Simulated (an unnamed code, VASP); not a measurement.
# Cross-check of HfS2 between VASP and the unnamed code, part 2 of 3

Wanted: the spread between two codes on one cell, functional and k mesh. Of the first pair: The structure shown is the start of the unnamed-code relaxation below; VASP solves that cell, so the two are compared at the walk's first step.

VASP 6.6.1 and the unnamed code.

So far: The starting structure; the unnamed code: relaxation, PBE with D3(BJ); VASP: single point, PBE with D3(BJ), start cell, pair 1.

**3. VASP: single point, PBE with D3(BJ), start cell, pair 1 (continued)**

Level of this step: PBE with D3(BJ); plane waves and PAW (Hf_pv, S) (VASP).

Numbers of over 12 decimals in the logs are rounded to 6 here.

Parts of OUTCAR (step 3):

```text
ion  position               nearest neighbor table
   1  0.000  0.000  0.107-   7 2.55   7 2.55   7 2.55   8 2.55   8 2.55   8 2.55
   2  0.000  0.000  0.174-   9 2.55   9 2.55   9 2.55  10 2.55  10 2.55  10 2.55
   3  0.000  0.000  0.240-  12 2.55  12 2.55  12 2.55  11 2.55  11 2.55  11 2.55
   4  0.000  0.000  0.306-  13 2.55  13 2.55  13 2.55  14 2.55  14 2.55  14 2.55
   5  0.000  0.000  0.373-  16 2.55  16 2.55  16 2.55  15 2.55  15 2.55  15 2.55
   6  0.000  0.000  0.439-  18 2.55  18 2.55  18 2.55  17 2.55  17 2.55  17 2.55
   7  0.333  0.667  0.124-   1 2.55   1 2.55   1 2.55
   8  0.667  0.333  0.091-   1 2.55   1 2.55   1 2.55
   9  0.333  0.667  0.190-   2 2.55   2 2.55   2 2.55
  10  0.667  0.333  0.157-   2 2.55   2 2.55   2 2.55
  11  0.333  0.667  0.257-   3 2.55   3 2.55   3 2.55
  12  0.667  0.333  0.224-   3 2.55   3 2.55   3 2.55
  13  0.333  0.667  0.323-   4 2.55   4 2.55   4 2.55
  14  0.667  0.333  0.290-   4 2.55   4 2.55   4 2.55
  15  0.333  0.667  0.389-   5 2.55   5 2.55   5 2.55
  16  0.667  0.333  0.356-   5 2.55   5 2.55   5 2.55
  17  0.333  0.667  0.456-   6 2.55   6 2.55   6 2.55
  18  0.667  0.333  0.423-   6 2.55   6 2.55   6 2.55

  LATTYP: Found a hexagonal cell.
 ALAT       =     3.6299990000
 C/A-ratio  =    24.2700033802

 Subroutine GETGRP returns: Found 12 space group operations
 (whereof  6 operations were pure point group operations)

The static configuration has the point symmetry C_3v.
 The point group associated with its full space group is D_3d.

 Found     12 irreducible k-points:

   k-points           NKPTS =     12   k-points in BZ     NKDIM =     12   number of bands    NBANDS=     84

   dimension x,y,z NGX =    24 NGY =   24 NGZ =  576
   dimension x,y,z NGXF=    48 NGYF=   48 NGZF= 1152

   ENCUT  =  400.0 eV  29.40 Ry    5.42 a.u.   5.92  5.92143.67*2*pi/ulx,y,z

   NELECT =     132.0000    total number of electrons

 k-points in reciprocal lattice and weights: Automatic mesh
   0.00000000  0.00000000  0.00000000       0.012
   0.11111111  0.00000000  0.00000000       0.074
   0.22222222 -0.00000000  0.00000000       0.074
   0.33333333  0.00000000  0.00000000       0.074
   0.44444444 -0.00000000  0.00000000       0.074
   0.11111111  0.11111111  0.00000000       0.074
   0.22222222  0.11111111  0.00000000       0.148
   0.33333333  0.11111111  0.00000000       0.148
   0.44444444  0.11111111  0.00000000       0.074
   0.22222222  0.22222222  0.00000000       0.074
   0.33333333  0.22222222  0.00000000       0.148
   0.33333333  0.33333333  0.00000000       0.025

 dipolmoment           0.000000      0.000000      0.000001 electrons x Angstroem

 average (electrostatic) potential at core
       1 -45.0054       2 -45.0045       3 -45.0046       4 -45.0045       5 -45.0045
       6 -45.0053       7 -92.9338       8 -92.8976       9 -92.9364      10 -92.9362
      11 -92.9363      12 -92.9364      13 -92.9364      14 -92.9363      15 -92.9362
      16 -92.9364      17 -92.8975      18 -92.9337

 E-fermi :  -1.9107

 k-point     1 :       0.0000    0.0000    0.0000
  band No.  band energies     occupation
    ...
     62      -2.5408      2.00000
     63      -2.5408      2.00000
     64      -2.5264      2.00000
     65      -2.5264      2.00000
     66      -2.4895      2.00000
     67      -0.5049      0.00000
     68      -0.5049      0.00000
     69      -0.4967      0.00000
     70      -0.4967      0.00000
     71      -0.4856      0.00000
    ...

 k-point     2 :       0.1111    0.0000    0.0000
  band No.  band energies     occupation
    ...
     62      -2.8800      2.00000
     63      -2.8459      2.00000
     64      -2.8257      2.00000
     65      -2.6507      2.00000
     66      -2.4663      2.00000
     67      -0.5184      0.00000
     68      -0.5070      0.00000
     69      -0.4920      0.00000
     70      -0.4781      0.00000
     71      -0.4688      0.00000
    ...

 k-point     3 :       0.2222   -0.0000    0.0000
  band No.  band energies     occupation
    ...
     62      -3.2282      2.00000
     63      -3.0922      2.00000
     64      -2.9399      2.00000
     65      -2.7988      2.00000
     66      -2.6985      2.00000
     67      -0.8155      0.00000
     68      -0.8108      0.00000
     69      -0.8029      0.00000
     70      -0.7896      0.00000
     71      -0.7731      0.00000
    ...

 Edisp (eV)   -5.62101

  Total      -4.35354    -4.35354    -2.69087    -0.00000     0.00000     0.00000
  in kB      -6.93798    -6.93798    -4.28828    -0.00000     0.00000     0.00000
  external pressure =       -6.05 kB  Pullay stress =        0.00 kB

  energy-cutoff  :      400.00
  volume of cell :     1005.36
      direct lattice vectors                 reciprocal lattice vectors
     3.629999000  0.000000000  0.000000000     0.275482170  0.159049679  0.000000000
    -1.814999000  3.143671000  0.000000000     0.000000000  0.318099445  0.000000000
     0.000000000  0.000000000 88.100088000     0.000000000  0.000000000  0.011350726

 POSITION                                       TOTAL-FORCE (eV/Angst)
 -----------------------------------------------------------------------------------
      0.00000      0.00000      9.45001         0.000000     -0.000000      0.035640
      0.00000      0.00000     15.30000         0.000000     -0.000000      0.002084
      0.00000      0.00000     21.14998         0.000000     -0.000000      0.000795
      0.00000      0.00000     27.00002         0.000000     -0.000000     -0.000795
      0.00000      0.00000     32.85000         0.000000     -0.000000     -0.002084
      0.00000      0.00000     38.69998         0.000000     -0.000000     -0.035640
      0.00000      2.09578     10.90000         0.000000     -0.000000     -0.072741
      1.81500      1.04789      7.99998        -0.000000     -0.000000      0.073449
      0.00000      2.09578     16.74999         0.000000      0.000000     -0.083136
      1.81500      1.04789     13.85001         0.000000     -0.000000      0.085688
      0.00000      2.09578     22.60002        -0.000000     -0.000000     -0.083857
      1.81500      1.04789     19.69999         0.000000     -0.000000      0.083868
      0.00000      2.09578     28.45000        -0.000000     -0.000000     -0.083868
      1.81500      1.04789     25.54998         0.000000     -0.000000      0.083857
      0.00000      2.09578     34.29999        -0.000000     -0.000000     -0.085688
      1.81500      1.04789     31.40001         0.000000     -0.000000      0.083136
      0.00000      2.09578     40.15002         0.000000     -0.000000     -0.073449
      1.81500      1.04789     37.25000        -0.000000      0.000000      0.072741
 -----------------------------------------------------------------------------------
    total drift:                               -0.000000      0.000000      0.000289

  FREE ENERGIE OF THE ION-ELECTRON SYSTEM (eV)
  ---------------------------------------------------
  free  energy   TOTEN  =      -142.9691890980 eV

  energy  without entropy=     -142.9691890980  energy(sigma->0) =     -142.96918910

 vacuum level on the upper side and lower side of the slab         3.821         3.821

 total charge
# of ion       s       p       d       tot
------------------------------------------
    1        0.310   6.521   1.428   8.259
    2        0.310   6.520   1.431   8.260
    3        0.310   6.520   1.431   8.260
    4        0.310   6.520   1.431   8.260
    5        0.310   6.520   1.431   8.260
    6        0.310   6.521   1.428   8.259
    7        1.342   2.426   0.000   3.768
    8        1.341   2.427   0.000   3.769
    9        1.342   2.425   0.000   3.768
   10        1.342   2.425   0.000   3.768
   11        1.342   2.425   0.000   3.768
   12        1.342   2.425   0.000   3.768
   13        1.342   2.425   0.000   3.768
   14        1.342   2.425   0.000   3.768
   15        1.342   2.425   0.000   3.768
   16        1.342   2.425   0.000   3.768
   17        1.341   2.427   0.000   3.769
   18        1.342   2.426   0.000   3.768
--------------------------------------------------
tot         17.966  68.231   8.579  94.775

[... 3 further parts left out ...]
```

The gap is read on the k-mesh alone, so it is an upper bound where the band edges lie off the mesh. Harder data sets than Hf_pv exist (the GW ones), and pressures, volumes and forces can shift noticeably with them.

**4. Comparison**

Known differences besides the potentials themselves: the unnamed code cuts the interaction across the vacuum, VASP repeats the sheet with a dipole correction (LDIPOL); the data sets hold 228 valence electrons in the unnamed code (on its PAW soft_1 files) and 132 in VASP; the unnamed code takes its cutoff from its data sets, VASP runs at 400 eV. Total energies have different zeros and are not compared.

Forces on 8 of the 18 atoms, those with the largest forces and the largest differences (eV/Å; atoms numbered as in POSCAR):

```
atom       unnamed x, y, z          VASP x, y, z
  S9  0.000, 0.000, -0.018  0.000, 0.000, -0.083
 S10   0.000, 0.000, 0.021   0.000, 0.000, 0.086
 S11  0.000, 0.000, -0.019  0.000, 0.000, -0.084
 S12   0.000, 0.000, 0.019   0.000, 0.000, 0.084
 S13  0.000, 0.000, -0.019  0.000, 0.000, -0.084
 S14   0.000, 0.000, 0.019   0.000, 0.000, 0.084
 S15  0.000, 0.000, -0.021  0.000, 0.000, -0.086
 S16   0.000, 0.000, 0.018   0.000, 0.000, 0.083
```

The forces differ by 31 meV/Å r.m.s., where the r.m.s. force is 0.010 eV/Å in the unnamed code and 0.039 eV/Å in VASP: the atoms lie near their places of rest in the unnamed code, so a percentage would say little (all taken over all components). Where the cell holds vacuum, a pressure given here is an average over it and none of the material.

**5. Further runs**

Further runs change the set-up of one program: the unnamed code's method, potentials or start, or VASP's data sets, cutoff or form of LDA. The table gives that difference for each run.

```
                                                       run  r.m.s. force difference (meV/Å)
                                                  as above                               31
VASP with the data sets Hf_sv and S and a cutoff of 520 eV                               25
```

**6. The unnamed code: relaxation, PBE with D3(BJ)**

This run makes the geometry at which the two programs are then compared.

The structure compared here is the end of the unnamed-code relaxation.

This is the run of step 2 again, met here at its other cell.

**7. VASP: single point, PBE with D3(BJ), relaxed cell, pair 2**

The same cell, functional, mesh and smearing now go to VASP, with its own data sets.

INCAR reads:

```
SYSTEM = HfS2
PREC = Accurate
ENCUT = 400
EDIFF = 1E-06
NELM = 120
ISMEAR = 0
SIGMA = 0.02
LREAL = .FALSE.
ALGO = Normal
GGA = PE
IVDW = 12
NBANDS = 84
LASPH = .TRUE.
LORBIT = 11
LWAVE = .FALSE.
LCHARG = .FALSE.
ISIF = 2
LDIPOL = .TRUE.
IDIPOL = 3
DIPOL = 0.5 0.5 0.273
LVHAR = .TRUE.
GGA_COMPAT = .FALSE.
EFERMI = MIDGAP
NELMDL = -8
KPAR = 4
```

POSCAR reads:

```
HfS2
1.0
    3.6082484544      0.0000000000      0.0000000000
   -1.8041242272      3.1248348247      0.0000000000
    0.0000000000      0.0000000000     88.1000878000
Hf S
6 12
Direct
    0.0000000000      0.0000000000      0.1094476903
    0.0000000000      0.0000000000      0.1750447146
    0.0000000000      0.0000000000      0.2405240295
    0.0000000000      0.0000000000      0.3060134508
    0.0000000000      0.0000000000      0.3714927657
    0.0000000000      0.0000000000      0.4370897900
    0.3333333333      0.6666666667      0.1259766621
    0.6666666667      0.3333333333      0.0928809205
    0.3333333333      0.6666666667      0.1915650278
    0.6666666667      0.3333333333      0.1585229550
    0.3333333333      0.6666666667      0.2570437700
    0.6666666667      0.3333333333      0.2240043322
    0.3333333333      0.6666666667      0.3225331481
    0.6666666667      0.3333333333      0.2894937103
    0.3333333333      0.6666666667      0.3880145253
    0.6666666667      0.3333333333      0.3549724526
    0.3333333333      0.6666666667      0.4536565598
    0.6666666667      0.3333333333      0.4205608182
```

KPOINTS reads:

```
Automatic mesh
0
Gamma
9 9 1
0 0 0
```

The projector-augmented-wave data sets are Hf_pv and S (PBE family, release 64).

Started as:

```sh
$ mpirun -np 4 vasp_std
```

Output:

```text
[banner, memory and clock lines left out]
running    4 mpi-ranks, on    1 nodes
[...]
[... a notice as in an earlier step ...]

 LDA part: xc-table for (Slater+PW92), standard interpolation
 [... a notice as in an earlier step ...]

 POSCAR, INCAR and KPOINTS ok, starting setup
[...]
entering main loop
       N       E                     dE             d eps       ncg     rms          rms(c)
DAV:   1     0.838619183652E+03    0.83862E+03   -0.52556E+04  2496   0.102E+03
DAV:   2    -0.429678042538E+02   -0.88159E+03   -0.85941E+03  2660   0.257E+02
DAV:   3    -0.144336430131E+03   -0.10137E+03   -0.10023E+03  2356   0.789E+01
DAV:   4    -0.147802219868E+03   -0.34658E+01   -0.34428E+01  2528   0.166E+01
[...]
DAV:  29    -0.137235746174E+03   -0.26366E-05   -0.22425E-08  1068   0.318E-04    0.819E-04
DAV:  30    -0.137235749644E+03   -0.34701E-05   -0.49997E-08  1160   0.342E-04    0.632E-04
DAV:  31    -0.137235750316E+03   -0.67176E-06   -0.94518E-09  1016   0.184E-04
   1 F= -.14300523E+03 E0= -.14300523E+03  d E =0.000000E+00
```

OUTCAR, selected parts (step 7):

```text
 Edisp (eV)   -5.76948

  Total      -1.52780    -1.52780    -1.27503    -0.00000     0.00000     0.00000
  in kB      -2.46421    -2.46421    -2.05652    -0.00000     0.00000     0.00000
  external pressure =       -2.33 kB  Pullay stress =        0.00 kB

 POSITION                                       TOTAL-FORCE (eV/Angst)
 -----------------------------------------------------------------------------------
      0.00000      0.00000      9.64235         0.000000     -0.000000     -0.001235
      0.00000      0.00000     15.42145        -0.000000     -0.000000      0.000061
      0.00000      0.00000     21.19019        -0.000000     -0.000000      0.000331
      0.00000      0.00000     26.95981        -0.000000     -0.000000     -0.000331
      0.00000      0.00000     32.72855         0.000000     -0.000000     -0.000061
      0.00000      0.00000     38.50765        -0.000000     -0.000000      0.001235
     -0.00000      2.08322     11.09855        -0.000000     -0.000000     -0.065281
      1.80412      1.04161      8.18282        -0.000000      0.000000      0.065171
     -0.00000      2.08322     16.87690        -0.000000     -0.000000     -0.065507
      1.80412      1.04161     13.96589         0.000000      0.000000      0.065898
     -0.00000      2.08322     22.64558         0.000000      0.000000     -0.065002
      1.80412      1.04161     19.73480         0.000000      0.000000      0.065447
     -0.00000      2.08322     28.41520        -0.000000     -0.000000     -0.065447
      1.80412      1.04161     25.50442        -0.000000     -0.000000      0.065002
[...]
-----------------------------------------------------------------------------------
    total drift:                               -0.000000      0.000000     -0.000904

  FREE ENERGIE OF THE ION-ELECTRON SYSTEM (eV)
  ---------------------------------------------------
  free  energy   TOTEN  =      -143.0052262184 eV

  energy  without entropy=     -143.0052262184  energy(sigma->0) =     -143.00522622

[... 1 part as in an earlier step ...]

[... 2 further parts left out ...]
[key lines of the parts left out:]
E-fermi :  -1.8674
```

The run ends at a pressure of -0.23 GPa, with forces up to 0.066 eV/Å.

**8. Differences**

What differs besides the data sets and the points named for the pairs above, as far as they apply: the data sets hold 228 valence electrons in the unnamed code (on its PAW soft_1 files) and 132 in VASP. Total energies have different zeros and are not compared.

Compared:

```
              quantity  unnamed  VASP  difference
gap on the k mesh (eV)   1.008  1.030      -0.021
```

Forces on 8 of the 18 atoms, those with the largest forces and the largest differences (eV/Å; atoms numbered as in POSCAR):

```
atom      unnamed x, y, z          VASP x, y, z
  S7  0.000, 0.000, 0.000  0.000, 0.000, -0.065
  S9  0.000, 0.000, 0.000  0.000, 0.000, -0.066
 S10  0.000, 0.000, 0.000   0.000, 0.000, 0.066
 S11  0.000, 0.000, 0.001  0.000, 0.000, -0.065
 S12  0.000, 0.000, 0.000   0.000, 0.000, 0.065
 S13  0.000, 0.000, 0.000  0.000, 0.000, -0.065
 S15  0.000, 0.000, 0.000  0.000, 0.000, -0.066
 S16  0.000, 0.000, 0.000   0.000, 0.000, 0.066
```

The forces differ by 31 meV/Å r.m.s., where the r.m.s. force is 0.000 eV/Å in the unnamed code and 0.031 eV/Å in VASP: the atoms lie near their places of rest in the unnamed code, so a percentage would say little (all taken over all components). A gap on the mesh is an upper bound, since the band edges may lie between its points; neither run holds spin-orbit coupling, which can move the band edges of a compound of Hf. Where the cell holds vacuum, a pressure given here is an average over it and none of the material.

**9. The unnamed code: relaxation, PBE with D3(BJ)**

This run makes the geometry at which the two programs are then compared.

The structure compared here is the end of the unnamed-code relaxation.

input.yaml reads:

```yaml
crystal:
  lattice:
    - [3.6082484544, 0.0, 0.0]
    - [-1.8041242272, 3.1248348247, 0.0]
    - [0.0, 0.0, 88.1000878]
  atoms:
    - { symbol: Hf, position: [0.0, 0.0, 0.1094476903] }
    - { symbol: S, position: [0.3333333333, 0.6666666667, 0.1259766621] }
    - { symbol: S, position: [0.6666666667, 0.3333333333, 0.0928809205] }
    - { symbol: Hf, position: [0.0, 0.0, 0.1750447146] }
    - { symbol: S, position: [0.3333333333, 0.6666666667, 0.1915650277] }
    - { symbol: S, position: [0.6666666667, 0.3333333333, 0.158522955] }
    - { symbol: Hf, position: [0.0, 0.0, 0.2405240295] }
    - { symbol: S, position: [0.3333333333, 0.6666666667, 0.25704377] }
    - { symbol: S, position: [0.6666666667, 0.3333333333, 0.2240043322] }
    - { symbol: Hf, position: [0.0, 0.0, 0.3060134508] }
    - { symbol: S, position: [0.3333333333, 0.6666666667, 0.3225331481] }
    - { symbol: S, position: [0.6666666667, 0.3333333333, 0.2894937103] }
    - { symbol: Hf, position: [0.0, 0.0, 0.3714927657] }
    - { symbol: S, position: [0.3333333333, 0.6666666667, 0.3880145253] }
    - { symbol: S, position: [0.6666666667, 0.3333333333, 0.3549724525] }
    - { symbol: Hf, position: [0.0, 0.0, 0.43708979] }
    - { symbol: S, position: [0.3333333333, 0.6666666667, 0.4536565598] }
    - { symbol: S, position: [0.6666666667, 0.3333333333, 0.4205608182] }
  periodic: [true, true, false]
kpoints:
  mp_grid: { grid: [9, 9, 1] }
hamiltonian:
  xc: pbe
  dispersion: d3bj
  pseudopotentials: { kind: paw, paw: { folder: soft_1 } }
scf:
  occupations: { method: fixed }
output:
  forces: true
  stress: true
  eigenvalues: true
relax:
  adjacent_minimum: "off"
  f_tol: 0.001
  max_steps: 60
  cell: { stress_2d_tol: 0.002 }
```

Started as:

```sh
$ dft run input.yaml --threads 8 --pin off --max-ram 20480MiB --backend cpu --events-out ev --progress --plain --runs-dir out
```

Output:

```text
[...]
Crystal: 18 atoms, lattice volume = 993.344 Å³
Basis set: ecut = 420 eV, 19147 PW (Γ), exchange–correlation on 50×50×1200 points (8 copies of the dense FFT grid, shifted against one another)
Bands: 137, of which v1, the nominal top of the filled ones, is band 114 counted from 1 (113 counted from 0)
Symmetry: 12 space group operations
[...]
k-points: 12 of 81
[...]
- { symbol: S, position: [0.333333, 0.666667, 0.257055] }
    - { symbol: S, position: [0.666667, 0.333333, 0.224017] }
    - { symbol: Hf, position: [0, 0, 0.306002] }
    - { symbol: S, position: [0.333333, 0.666667, 0.322521] }
    - { symbol: S, position: [0.666667, 0.333333, 0.289482] }
    - { symbol: Hf, position: [0, 0, 0.371478] }
    - { symbol: S, position: [0.333333, 0.666667, 0.388000] }
    - { symbol: S, position: [0.666667, 0.333333, 0.354959] }
    - { symbol: Hf, position: [0, 0, 0.437073] }
    - { symbol: S, position: [0.333333, 0.666667, 0.453640] }
    - { symbol: S, position: [0.666667, 0.333333, 0.420544] }
[key lines of the parts left out:]
P = ½ c Tr σ = -0.0019 N/m
```

Run time: 5 min. Hardware: 8 threads of Arm Neoverse N1, shared host; peak memory 5.3 GiB.

(Part 2 of 3 ends here.)

[Lines on the potential files, build, host, timing and source positions are cut from VASP's logs without a mark.]

[Logs are printed without paths, hosts, clocks, repeated set-up lines and the standing remarks that a program may print on its own settings, such as how far it seeks lower states.]

[Hosts, paths, dates, database ids (printed as entryN), source tags and the programs' standing remarks are cut or masked in the printed files.]

[VASP runs that did not converge can be left out without a line of their own.]
